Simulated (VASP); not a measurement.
# CePd3 (Pm-3m) in VASP: single point with PBEsol

Aim: the single point of CePd3 with PBEsol.

All numbers are computed with VASP 6.6.1; they aren't measurements. Logs are shortened: lines on timing, memory, paths and dates and some standing lists are left out, and cuts for length are marked.

### 1 The cell of the first run

The structure is cubic, space group Pm-3m (No. 221). Conventional cell: a = 4.088 Å, b = 4.088 Å, c = 4.088 Å, α = 90.00°, β = 90.00°, γ = 90.00°. Within 3.8 Å of Ce (site symmetry m-3m) lie 12 Pd at 2.89 Å. Within 3.8 Å of Pd (site symmetry 4/mmm) lie 4 Ce at 2.89 Å and 8 Pd at 2.89 Å.

### 2 Single point, PBEsol, collinear spin, ferromagnetic start

POSCAR reads:

```
CePd3
1.0
    4.0880335759      0.0000000000      0.0000000000
    0.0000000000      4.0880335759      0.0000000000
    0.0000000000      0.0000000000      4.0880335759
Ce Pd
1 3
Direct
    0.0000000000      0.0000000000      0.0000000000
    0.0000000000      0.5000000000      0.5000000000
    0.5000000000      0.5000000000      0.0000000000
    0.5000000000      0.0000000000      0.5000000000
```

INCAR.step1 reads:

```
SYSTEM = CePd3
  ALGO = Normal
  EDIFF = 1E-6
  ENCUT = 520
  GGA = PS
  ISIF = 2
  ISMEAR = 0
  ISPIN = 2
  LASPH = .TRUE.
  LCHARG = .TRUE.
  LMAXMIX = 6
  LREAL = .FALSE.
  LWAVE = .FALSE.
  MAGMOM = 0.22 0 0 0
  NBANDS = 33
  NELM = 150
  PREC = Accurate
  SIGMA = 0.05
```

KPOINTS.step1 reads:

```
k-points
0
G
  8 8 8
  0 0 0
```

INCAR.step2 reads:

```
SYSTEM = CePd3
  ALGO = Normal
  EDIFF = 1E-6
  ENCUT = 520
  GGA = PS
  ICHARG = 11
  ISIF = 2
  ISMEAR = -5
  ISPIN = 2
  LASPH = .TRUE.
  LCHARG = .FALSE.
  LMAXMIX = 6
  LORBIT = 10
  LREAL = .FALSE.
  LWAVE = .FALSE.
  MAGMOM = 0.22 0 0 0
  NEDOS = 2001
  NELM = 150
  PREC = Accurate
  SIGMA = 0.05
```

KPOINTS.step2 reads:

```
k-points
0
G
  12 12 12
  0 0 0
```

Potentials or basis: VASP PAW PBE potentials, release 64 (Ce, Pd).

Started as:

```
$ cat potpaw_PBE.64/Ce/POTCAR potpaw_PBE.64/Pd/POTCAR > POTCAR
$ cp INCAR.step1 INCAR
$ cp KPOINTS.step1 KPOINTS
$ mpirun -np 1 vasp_std > vasp.out
$ cp INCAR.step2 INCAR
$ cp KPOINTS.step2 KPOINTS
$ mpirun -np 1 vasp_std > vasp.out
```

OUTCAR:

```text
SYSTEM = CePd3
   EDIFF = 1E-6
   ENCUT = 520
   GGA = PS
   ICHARG = 11
   ISIF = 2
   ISMEAR = -5
   ISPIN = 2
   LASPH = .TRUE.
   LORBIT = 10
   LREAL = .FALSE.
   NELM = 150
   PREC = Accurate

 ion  position               nearest neighbor table
   1  0.000  0.000  0.000-   2 2.89   3 2.89   4 2.89   2 2.89   4 2.89   2 2.89   3 2.89   2 2.89
                             3 2.89   4 2.89   4 2.89   3 2.89
   2  0.000  0.500  0.500-   1 2.89   3 2.89   4 2.89   1 2.89   3 2.89   1 2.89   4 2.89   1 2.89
                             3 2.89   4 2.89   3 2.89   4 2.89
   3  0.500  0.500  0.000-   1 2.89   2 2.89   4 2.89   2 2.89   4 2.89   1 2.89   4 2.89   4 2.89
                             1 2.89   2 2.89   2 2.89   1 2.89
   4  0.500  0.000  0.500-   1 2.89   2 2.89   3 2.89   1 2.89   3 2.89   2 2.89   3 2.89   3 2.89
                             1 2.89   2 2.89   1 2.89   2 2.89

  LATTYP: Found a simple cubic cell.
 ALAT       =     4.0880335759

  Lattice vectors:

 A1 = (   4.0880335759,   0.0000000000,   0.0000000000)
 A2 = (   0.0000000000,   4.0880335759,   0.0000000000)
 A3 = (   0.0000000000,   0.0000000000,   4.0880335759)

Analysis of symmetry for initial positions (statically):
=====================================================================
 Subroutine PRICEL returns:
 Original cell was already a primitive cell.

 Routine SETGRP: Setting up the symmetry group for a
 simple cubic supercell.

 Subroutine GETGRP returns: Found 48 space group operations
 (whereof 48 operations were pure point group operations)
 out of a pool of 48 trial point group operations.

The static configuration has the point symmetry O_h .

Analysis of symmetry for dynamics (positions and initial velocities):
=====================================================================
 Subroutine PRICEL returns:
 Original cell was already a primitive cell.

 Routine SETGRP: Setting up the symmetry group for a
 simple cubic supercell.

 Subroutine GETGRP returns: Found 48 space group operations
 (whereof 48 operations were pure point group operations)
 out of a pool of 48 trial point group operations.

The dynamic configuration has the point symmetry O_h .

Analysis of structural, dynamic, and magnetic symmetry:
=====================================================================
 Subroutine PRICEL returns:
 Original cell was already a primitive cell.

 Routine SETGRP: Setting up the symmetry group for a
 simple cubic supercell.

 Subroutine GETGRP returns: Found 48 space group operations
 (whereof 48 operations were pure point group operations)
 out of a pool of 48 trial point group operations.

The overall configuration has the point symmetry O_h .

 Subroutine INISYM returns: Found 48 space group operations
 (whereof 48 operations are pure point group operations),
 and found     1 'primitive' translations

----------------------------------------------------------------------------------------

                                     Primitive cell

  volume of cell :      68.3193

  direct lattice vectors                    reciprocal lattice vectors
     4.088033576  0.000000000  0.000000000     0.244616386  0.000000000  0.000000000
     0.000000000  4.088033576  0.000000000     0.000000000  0.244616386  0.000000000
     0.000000000  0.000000000  4.088033576     0.000000000  0.000000000  0.244616386

  length of vectors
     4.088033576  4.088033576  4.088033576     0.244616386  0.244616386  0.244616386

  position of ions in fractional coordinates (direct lattice)
     0.000000000  0.000000000  0.000000000
     0.000000000  0.500000000  0.500000000
     0.500000000  0.500000000  0.000000000
     0.500000000  0.000000000  0.500000000

  ion indices of the primitive-cell ions
   primitive index   ion index
                 1           1
                 2           2
                 3           3
                 4           4

----------------------------------------------------------------------------------------

 KPOINTS: k-points

Automatic generation of k-mesh.
 Grid dimensions read from file:
 generate k-points for:   12   12   12

 Generating k-lattice:

  Cartesian coordinates                     Fractional coordinates (reciprocal lattice)
     0.020384699  0.000000000  0.000000000     0.083333333  0.000000000  0.000000000
     0.000000000  0.020384699  0.000000000     0.000000000  0.083333333  0.000000000
     0.000000000  0.000000000  0.020384699     0.000000000  0.000000000  0.083333333

  Length of vectors
     0.020384699  0.020384699  0.020384699

  Shift w.r.t. Gamma in fractional coordinates (k-lattice)
     0.000000000  0.000000000  0.000000000

 TETIRR: Found    854 inequivalent tetrahedra from    10368

 Subroutine IBZKPT returns following result:
 ===========================================

 Found     84 irreducible k-points:

 Following reciprocal coordinates:
            Coordinates               Weight
  0.000000  0.000000  0.000000      1.000000
  0.083333  0.000000  0.000000      6.000000
  0.166667  0.000000  0.000000      6.000000
  0.250000  0.000000  0.000000      6.000000
  0.333333  0.000000  0.000000      6.000000
  0.416667  0.000000  0.000000      6.000000
[... 16 lines left out ...]
  0.333333  0.333333  0.000000     12.000000
  0.416667  0.333333  0.000000     24.000000
 [... further k-points ...]
   k-points           NKPTS =     84   k-points in BZ     NKDIM =     84   number of bands    NBANDS=     25
   number of dos      NEDOS =   2001   number of ions     NIONS =      4
   total plane-waves  NPLWV =  27000
   dimension x,y,z NGX =    30 NGY =   30 NGZ =   30
   dimension x,y,z NGXF=    60 NGYF=   60 NGZF=   60
   ions per type =               1   3
   NGX,Y,Z   is equivalent  to a cutoff of  12.20, 12.20, 12.20 a.u.
   NGXF,Y,Z  is equivalent  to a cutoff of  24.40, 24.40, 24.40 a.u.
 SYSTEM =  CePd3
   PREC   = accura    normal or accurate (medium, high low for compatibility)
   ISTART =      0    job   : 0-new  1-cont  2-samecut
   ICHARG =     11    charge: 1-file 2-atom 10-const
   ISPIN  =      2    spin polarized calculation?
   LNONCOLLINEAR =      F non collinear calculations
   LSORBIT =      F    spin-orbit coupling
   LASPH  =      T    aspherical Exc in radial PAW
   ENCUT  =  520.0 eV  38.22 Ry    6.18 a.u.   7.60  7.60  7.60*2*pi/ulx,y,z
   NELM   =    150;   NELMIN=  2; NELMDL=  0     # of ELM steps
   EDIFF  = 0.1E-05   stopping-criterion for ELM
   LREAL  =      F    real-space projection
   EDIFFG = 0.1E-04   stopping-criterion for IOM
   NSW    =      0    number of steps for IOM
   IBRION =     -1    ionic relax: 0-MD 1-quasi-New 2-CG
   NFREE  =      0    steps in history (QN), initial steepest desc. (CG)
   ISIF   =      2    stress and relaxation
   ISYM   =      2    0-nonsym 1-usesym 2-fastsym
   POTIM  = 0.5000    time-step for ionic-motion
   TEBEG  =    0.0;   TEEND  =   0.0 temperature during run
   PSTRESS=    0.0 pullay stress
   NELECT =      42.0000    total number of electrons
   NUPDOWN=      -1.0000    fix difference up-down
   EMIN   =  10.00;   EMAX   =-10.00  energy-range for DOS
   EFERMI =   0.00;   METHOD = LEGACY
   ISMEAR =    -5;   SIGMA  =   0.05  broadening in eV -4-tet -1-fermi 0-gaus
   EFERMI_NEDOS =   21; number of points for ismear=-14 and -15
   IALGO  =     38    algorithm
   IMIX   =      4    mixing-type and parameters
     AMIX     =   0.40;   BMIX     =  1.00
     AMIX_MAG =   1.60;   BMIX_MAG =  1.00
  volume/ion in A,a.u.               =      17.08       115.26
  Fermi-wavevector in a.u.,A,eV,Ry     =   1.392014  2.630524 26.364034  1.937702
  Thomas-Fermi vector in A             =   2.515797
   LORBIT       =     10    0 simple, 1 ext, 2 COOP (PROOUT), +10 PAW based schemes
   GGA     = PS    functional components
   LHFCALC =     F    Hartree Fock is set to
   AEXX    =    0.0000 exact exchange contribution
   IVDW    =     0    specifies the selected vdW correction
   LEPSILON=     F    determine dielectric tensor
   LRPA    =     F    only Hartree local field effects (RPA)
 spin polarized calculation
 Fermi weights with tetrahedron method with Bloechl corrections
  energy-cutoff  :      520.00
  volume of cell :       68.32
 maximum number of plane-waves:      1856

 number of electron      42.0000020 magnetization       0.0074131

 Free energy of the ion-electron system (eV)
  ---------------------------------------------------
  ext. energy  EPLUGINS =         0.00000000
  ---------------------------------------------------
  free energy    TOTEN  =       -27.67799339 eV

  energy without entropy =      -27.67799339  energy(sigma->0) =      -27.67799339

 E-fermi :  10.4944     XC(G=0): -12.8511

 val. band max:       10.5063497083   @ k =   0.5000   0.5000   0.3333
 cond. band min:      10.4838755078   @ k =   0.5000   0.5000   0.5000
 fundamental gap:     -0.0224742005
 Fermi energy:        10.4943850324

 spin component 1

 k-point     1 :       0.0000    0.0000    0.0000
  band No.  band energies     occupation
      1     -24.1940      1.00000
      2      -6.9343      1.00000
      3      -6.9343      1.00000
      4      -6.9343      1.00000
      5       3.8388      1.00000
      6       4.5107      1.00000
[... 17 lines left out ...]
     24      10.4978      0.01773
     25      10.4983      0.00000

 k-point     2 :       0.0833    0.0000    0.0000
  band No.  band energies     occupation
      1     -24.1919      1.00000
      2      -6.9706      1.00000
      3      -6.9383      1.00000
      4      -6.9383      1.00000
      5       3.9327      1.00000
      6       4.5672      1.00000
[... 17 lines left out ...]
     24      10.4924      0.13920
     25      10.5461      0.00000
[... 586 lines left out ...]
     24      10.7390      0.00000
     25      10.7823      0.00000

 k-point    24 :       0.4167    0.3333    0.0000
  band No.  band energies     occupation
      1     -24.1502      1.00000
      2      -7.3285      1.00000
      3      -7.2414      1.00000
      4      -7.0248      1.00000
      5       5.7876      1.00000
      6       6.0383      1.00000
[... 17 lines left out ...]
     24      10.7555      0.00000
     25      10.7840      0.00000

 [... further k-points ...]

 spin component 2

 k-point     1 :       0.0000    0.0000    0.0000
  band No.  band energies     occupation
      1     -24.1896      1.00000
      2      -6.9310      1.00000
      3      -6.9310      1.00000
      4      -6.9310      1.00000
      5       3.8390      1.00000
      6       4.5109      1.00000
[... 17 lines left out ...]
     24      10.5033      0.00000
     25      10.5061      0.00000

 k-point     2 :       0.0833    0.0000    0.0000
  band No.  band energies     occupation
      1     -24.1874      1.00000
      2      -6.9673      1.00000
      3      -6.9350      1.00000
      4      -6.9350      1.00000
      5       3.9329      1.00000
      6       4.5673      1.00000
[... 17 lines left out ...]
     24      10.4989      0.00000
     25      10.5447      0.00000
[... 586 lines left out ...]
     24      10.7439      0.00000
     25      10.7884      0.00000

 k-point    24 :       0.4167    0.3333    0.0000
  band No.  band energies     occupation
      1     -24.1457      1.00000
      2      -7.3253      1.00000
      3      -7.2382      1.00000
      4      -7.0215      1.00000
      5       5.7875      1.00000
      6       6.0382      1.00000
[... 17 lines left out ...]
     24      10.7594      0.00000
     25      10.7899      0.00000

 [... further k-points ...]

------------------------ aborting loop because EDIFF is reached ----------------------------------------

  FORCE on cell =-STRESS in cart. coord.  units (eV):
  Direction    XX          YY          ZZ          XY          YZ          ZX
  --------------------------------------------------------------------------------------
  -------------------------------------------------------------------------------------
  Total        0.0362925      0.0362925      0.0362925     -0.0000000     -0.0000000      0.0000000
  in kB        0.8511076      0.8511076      0.8511076     -0.0000000     -0.0000000      0.0000000
  external PRESSURE =       0.8511076 kB  Pullay stress =       0.0000000 kB

 VOLUME and BASIS-vectors are now :
 -----------------------------------------------------------------------------
  energy-cutoff  :      520.00
  volume of cell :       68.32
      direct lattice vectors                 reciprocal lattice vectors
     4.088033576  0.000000000  0.000000000     0.244616386  0.000000000  0.000000000
     0.000000000  4.088033576  0.000000000     0.000000000  0.244616386  0.000000000
     0.000000000  0.000000000  4.088033576     0.000000000  0.000000000  0.244616386

 POSITION                                       TOTAL-FORCE (eV/Angst)
 -----------------------------------------------------------------------------------
      0.00000      0.00000      0.00000         0.000000      0.000000      0.000000
      0.00000      2.04402      2.04402         0.000000      0.000000      0.000000
      2.04402      2.04402      0.00000         0.000000      0.000000      0.000000
      2.04402      0.00000      2.04402         0.000000      0.000000      0.000000
 -----------------------------------------------------------------------------------
    total drift:                                0.000000      0.000000     -0.000000

  FREE ENERGIE OF THE ION-ELECTRON SYSTEM (eV)
  ---------------------------------------------------
  free  energy   TOTEN  =       -27.6779933899 eV

  energy  without entropy=      -27.6779933899  energy(sigma->0) =      -27.67799339

 total charge

# of ion       s       p       d       f       tot
--------------------------------------------------
    1        2.090   5.656   1.059   1.017   9.822
    2        0.513   0.437   8.538   0.000   9.489
    3        0.513   0.437   8.538   0.000   9.489
    4        0.513   0.437   8.538   0.000   9.489
--------------------------------------------------
tot          3.631   6.968  26.674   1.017  38.289

 magnetization (x)

# of ion       s       p       d       f       tot
--------------------------------------------------
    1       -0.000   0.000   0.000   0.011   0.011
    2       -0.000  -0.000  -0.000   0.000  -0.000
    3       -0.000  -0.000  -0.000   0.000  -0.000
    4       -0.000  -0.000  -0.000   0.000  -0.000
--------------------------------------------------
tot         -0.000  -0.000  -0.001   0.011   0.010
```

Run time: 4.6 min. Hardware: 1 thread of Intel Xeon Platinum 8488C (Sapphire Rapids), shared host; peak memory 0.36 GiB.

What came out:

* Net moment: 0.01 μB per cell
* Valence electrons inside the program's atomic spheres: Ce 9.82; Pd 9.49

Levels at points of the mesh, in eV from the Fermi level:
Spin up:
```
           k point  band 17  band 18  band 19  band 20  band 21  band 22  band 23  band 24  band 25
(0.00, 0.00, 0.00)    -1.54    -1.05    -1.05    -1.05    -0.02    -0.02    -0.02     0.00     0.00
(0.50, 0.00, 0.00)    -2.77    -2.32    -2.08    -1.95    -1.05     0.23     0.23     0.24     0.33
(0.50, 0.50, 0.00)    -2.98    -2.72    -2.72    -2.32    -1.56     0.12     0.12     0.28     0.28
(0.50, 0.50, 0.50)    -1.39    -1.39    -1.39    -0.96    -0.01    -0.01    -0.01     0.12     0.12
```
Spin down:
| k point | band 18 | band 19 | band 20 | band 21 | band 22 | band 23 | band 24 | band 25 |
| --- | --- | --- | --- | --- | --- | --- | --- | --- |
| (0.00, 0.00, 0.00) | -1.05 | -1.05 | -1.05 | -0.01 | -0.01 | -0.01 | 0.01 | 0.01 |
| (0.50, 0.00, 0.00) | -2.32 | -2.08 | -1.95 | -1.05 | 0.23 | 0.23 | 0.24 | 0.34 |
| (0.50, 0.50, 0.00) | -2.72 | -2.72 | -2.32 | -1.56 | 0.13 | 0.13 | 0.28 | 0.29 |
| (0.50, 0.50, 0.50) | -1.39 | -1.39 | -0.96 | 0.00 | 0.00 | 0.00 | 0.13 | 0.13 |

Caveat: the magnetic or orbital state may not be the lowest; the PAW data sets were made with another functional, which shifts forces and pressure a little; spin-orbit coupling is left out, which moves the levels of the heavy elements; semilocal functionals describe open f shells poorly, which spoils levels, moments and volumes. The state reached can hang on the start; a lower one may exist.
